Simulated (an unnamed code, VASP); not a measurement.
Zr2TiH6 in VASP and in the unnamed code

The input INCAR:

```
ALGO     = Normal         # electronic algorithm
EDIFF    = 1E-7           # SCF threshold, eV
EDIFFG   = -0.04          # ionic threshold
ENCUT    = 600            # plane-wave cutoff, eV
GGA      = PE             # functional
IBRION   = 2              # ionic algorithm
ISIF     = 3              # what is computed and relaxed
ISMEAR   = 0              # smearing method
LASPH    = T              # aspherical terms in the spheres
LCHARG   = F              # write CHGCAR
LREAL    = F              # projectors in reciprocal space
LWAVE    = F              # write WAVECAR
NELM     = 100            # most SCF steps
NSW      = 90             # ionic steps
PREC     = Accurate       # precision mode
SIGMA    = 0.1            # smearing width, eV
```

The input KPOINTS:

```
k-points
0
Gamma
  4 4 4
```

The input POSCAR:

```
Zr2TiH6
1.0
    0.0000000000      4.2650957300      4.2650957300
    4.2650957300      0.0000000000      4.2650957300
    4.2650957300      4.2650957300      0.0000000000
Zr Ti H
2 1 6
Direct
    0.2500000000      0.2500000000      0.2500000000
    0.7500000000      0.7500000000      0.7500000000
    0.0000000000      0.0000000000      0.0000000000
    0.7500000000      0.2500000000      0.2500000000
    0.2500000000      0.7500000000      0.7500000000
    0.2500000000      0.7500000000      0.2500000000
    0.7500000000      0.2500000000      0.7500000000
    0.2500000000      0.2500000000      0.7500000000
    0.7500000000      0.7500000000      0.2500000000
```

Input for the unnamed code:

```yaml
crystal:
  lattice:
    - [0.0, 4.26509573, 4.26509573]
    - [4.26509573, 0.0, 4.26509573]
    - [4.26509573, 4.26509573, 0.0]
  atoms:
    - { symbol: Zr, position: [0.25, 0.25, 0.25] }
    - { symbol: Zr, position: [0.75, 0.75, 0.75] }
    - { symbol: Ti, position: [0.0, 0.0, 0.0] }
    - { symbol: H, position: [0.75, 0.25, 0.25] }
    - { symbol: H, position: [0.25, 0.75, 0.75] }
    - { symbol: H, position: [0.25, 0.75, 0.25] }
    - { symbol: H, position: [0.75, 0.25, 0.75] }
    - { symbol: H, position: [0.25, 0.25, 0.75] }
    - { symbol: H, position: [0.75, 0.75, 0.25] }
basis:
  ecutwfc: 420
kpoints:
  mp_grid: { grid: [4, 4, 4] }
hamiltonian:
  xc: pbe
scf:
  occupations: { method: gaussian, width: 0.1 }
  lower_state_search: "off"
output:
  forces: true
  stress: true
  eigenvalues: true
relax:
  adjacent_minimum: "off"
  f_tol: 0.04
  max_steps: 70
  cell: { stress_tol: 0.4 }
```

Change from the starting cell: ordered vacancies on the cation sites of perovskite (Fm-3m, No. 225).

Alike in both runs: task relaxation of cell and atoms; functional PBE; k mesh 4 × 4 × 4; occupations gaussian, width 0.1 eV; no spin polarisation.

```csv
,VASP,unnamed code
version,VASP 6.6.1,unnamed code
potentials or method,"VASP PAW PBE potentials, release 64 (Zr_sv, Ti_sv, H)","scalar-relativistic, plane waves, PAW"
plane-wave cutoff (eV),600,420
valence electrons in the cell,42,42
```

VASP gave:

```
gap on the k mesh at the Fermi level, each at its own relaxed structure (eV) : none
relaxed volume (Å³/atom)                                                     : 8.76
relaxed cell length with the largest relative difference (Å)                 : 4.812
energy change over the relaxation (meV/atom)                                 : -952
```

Q: What did the unnamed code give for the same quantities?

A: gap on the k mesh at the Fermi level, each at its own relaxed structure (eV): none; relaxed volume (Å³/atom): 8.74; relaxed cell length with the largest relative difference (Å): 4.810; energy change over the relaxation (meV/atom): -953.

A gap of «none» marks a metal or a gap that the smearing closes.

Caveats: the volume moved by over 15 % (VASP).

Cost of the runs:

|  | VASP | unnamed code |
| --- | --- | --- |
| wall time | not given | 24 s |
| run on | 1 core | 1 thread |
| processor | Intel Xeon Platinum 8488C (Sapphire Rapids) | AMD EPYC 7R43 (Zen 3) |
| launch command | `mpirun -np 1 vasp_std > vasp.out` | `dft run input.yaml --threads 1 --pin off --max-ram 2048MiB --backend cpu --events-out ev --progress --plain --runs-dir out` |

Each time is that of a single run on a host shared with other jobs, which can slow it. The unnamed code's time covers its whole relaxation, of 8 steps. The unnamed code was a development build. These times show the scale of the cost.
